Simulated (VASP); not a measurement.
```yaml
crystal:
  lattice:
    - [0.00000, 2.27515, 2.21097]
    - [2.22922, 0.00000, 2.21097]
    - [2.22922, 2.27515, 0.00000]
  atoms:
    - { symbol: Hf, position: [0.00000, 0.00000, 0.00000] }
    - { symbol: N, position: [0.49551, 0.50449, 0.50449] }
```

The base run (VASP): PBE GGA, plane waves, VASP's PBE PAW potentials (set 64). Run with 520 eV cut-off, 13×13×13 Γ-centred mesh, first-order Methfessel-Paxton smearing of 0.10 eV, potentials Hf_pv N.

The base run took about 20 core-seconds. Costs are core time on shared hosts, one run each; read them as rough ratios.

Pressures at a finite cut-off, here 520 eV, hold a Pulay part, which wasn't tested here.

| setting | cost over the base run | electronic steps | pressure (GPa) |
|---|---|---|---|
| base run | reference | 13 | 11.82 |
| GGA = AM | within a factor of 2 | 13 | 2.05 |
| GGA = PS | within a factor of 2 | 13 | 3.21 |
| IVDW = 12 | within a factor of 2 | 13 | 5.88 |
| GGA = 91 | within a factor of 2 | 13 | 12.66 |
| GGA removed, LMIXTAU = .TRUE., METAGGA = R2SCAN | about 6 times | 22 | 7.57 |
| GGA removed, LMIXTAU = .TRUE., METAGGA = TPSS | [?] | [?] | [?] |

### Question
Some entries are withheld; supply them.

### Answer

- GGA removed, LMIXTAU = .TRUE., METAGGA = TPSS, cost over the base run: about 9 times
- GGA removed, LMIXTAU = .TRUE., METAGGA = TPSS, electronic steps: 33
- GGA removed, LMIXTAU = .TRUE., METAGGA = TPSS, pressure (GPa): 10.45

Left out are runs that failed, have no time on record or changed the cell.

The compound is HfN in the rock salt structure. The cell was not relaxed at this level, it is distorted from the ideal structure.
